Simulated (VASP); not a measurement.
OSZICAR of a VASP run on HgS (zinc blende):

**OSZICAR**
```
       N       E                     dE             d eps       ncg     rms          rms(c)
DAV:   1     0.120241906804E+03    0.12024E+03   -0.90121E+03   520   0.127E+03
DAV:   2    -0.172477391881E+00   -0.12041E+03   -0.11299E+03   580   0.290E+02
DAV:   3    -0.513253790988E+01   -0.49601E+01   -0.49385E+01   630   0.620E+01
DAV:   4    -0.517109078463E+01   -0.38553E-01   -0.38547E-01   580   0.563E+00
DAV:   5    -0.517168579174E+01   -0.59501E-03   -0.59500E-03   625   0.682E-01    0.111E+01
DAV:   6    -0.478511420742E+01    0.38657E+00   -0.81135E-01   765   0.142E+01    0.828E+00
DAV:   7    -0.477380533821E+01    0.11309E-01   -0.17220E-01   545   0.352E+00    0.339E+00
DAV:   8    -0.477117924841E+01    0.26261E-02   -0.21911E-02   570   0.220E+00    0.269E-01
DAV:   9    -0.477091371220E+01    0.26554E-03   -0.26407E-03   600   0.888E-01    0.798E-02
DAV:  10    -0.477095034488E+01   -0.36633E-04   -0.21146E-04   565   0.167E-01    0.618E-02
DAV:  11    -0.477096377805E+01   -0.13433E-04   -0.19840E-05   595   0.433E-02    0.397E-02
DAV:  12    -0.477097673529E+01   -0.12957E-04   -0.21428E-05   530   0.472E-02    0.160E-02
DAV:  13    -0.477097732580E+01   -0.59051E-06   -0.24702E-06   607   0.129E-02
   1 F= -.47709773E+01 E0= -.47708649E+01  d E =-.477098E+01
       N       E                     dE             d eps       ncg     rms          rms(c)
DAV:   1    -0.501634271370E+01   -0.24537E+00   -0.50510E+00   530   0.300E+01    0.419E+00
DAV:   2    -0.480574703484E+01    0.21060E+00   -0.48362E-01   550   0.109E+01    0.163E+00
DAV:   3    -0.478087492077E+01    0.24872E-01   -0.65247E-02   550   0.300E+00    0.154E+00
DAV:   4    -0.477805281090E+01    0.28221E-02   -0.48046E-03   540   0.634E-01    0.287E-01
DAV:   5    -0.477772618327E+01    0.32663E-03   -0.12062E-03   630   0.567E-01    0.473E-02
DAV:   6    -0.477774211052E+01   -0.15927E-04   -0.15965E-04   530   0.145E-01    0.360E-02
DAV:   7    -0.477774921910E+01   -0.71086E-05   -0.62776E-06   570   0.200E-02    0.174E-02
DAV:   8    -0.477774931927E+01   -0.10017E-06   -0.50593E-06   525   0.336E-02
   2 F= -.47777493E+01 E0= -.47776369E+01  d E =-.677199E-02
       N       E                     dE             d eps       ncg     rms          rms(c)
DAV:   1    -0.479603763650E+01   -0.18288E-01   -0.35838E-01   530   0.787E+00    0.989E-01
DAV:   2    -0.478052885360E+01    0.15509E-01   -0.36799E-02   555   0.312E+00    0.374E-01
DAV:   3    -0.477886899245E+01    0.16599E-02   -0.52255E-03   535   0.821E-01    0.355E-01
DAV:   4    -0.477874802383E+01    0.12097E-03   -0.35514E-04   540   0.220E-01    0.439E-02
DAV:   5    -0.477872966391E+01    0.18360E-04   -0.11756E-04   635   0.179E-01    0.274E-02
DAV:   6    -0.477873097930E+01   -0.13154E-05   -0.13676E-05   555   0.492E-02    0.991E-03
DAV:   7    -0.477873143326E+01   -0.45396E-06   -0.26285E-07   325   0.426E-03
   3 F= -.47787314E+01 E0= -.47786190E+01  d E =-.775411E-02
```

### Question
Which electronic solver shows in the log?

### Answer
It is blocked Davidson (ALGO = Normal, or the opening steps of other solvers). The INCAR had ALGO = Normal.

### Question
Can the final energy be trusted as converged?

### Answer
Self-consistency was reached. It stopped with EDIFF = 1E-6, NELM = 100, NSW = 60 and EDIFFG = -0.01 after 3 ionic steps (AM05 GGA, plane waves, VASP's PBE PAW potentials (set 64)). Energy and stress use the plane-wave basis of the starting cell.

The compound is HgS in the zinc blende structure, metacinnabar; cinnabar is the stable form. This run relaxes it. Symmetry was kept, so distortions that lower it aren't found.
